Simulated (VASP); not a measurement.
```yaml
crystal:
  lattice:
    - [0.00000, 2.34552, 2.34552]
    - [2.34552, 0.00000, 2.34552]
    - [2.34552, 2.34552, 0.00000]
  atoms:
    - { symbol: Na, position: [0.00000, 0.00000, 0.00000] }
    - { symbol: F, position: [0.50000, 0.50000, 0.50000] }
```

Computed with revTPSS meta-GGA, VASP's PBE PAW potentials (set 64) (plane waves; VASP 6.6.1). Settings: 520 eV cut-off, 10×10×10 Γ-centred mesh, Gaussian smearing of 0.050 eV, potentials Na_pv F.

Question: The job: NaF (rock salt), 2 atoms, revTPSS, static run, 520 eV, 10×10×10 Γ-centred mesh. Roughly how much core time does it take on a busy server core?

Answer: About 50 core-seconds (one run on a shared machine, a rough figure). It had 47 irreducible k-points, 11 bands, up to 725 plane waves and 20 electronic steps.

The compound is NaF in the rock salt structure. This cell is one point of a volume scan, at 1.03 of the reference volume.
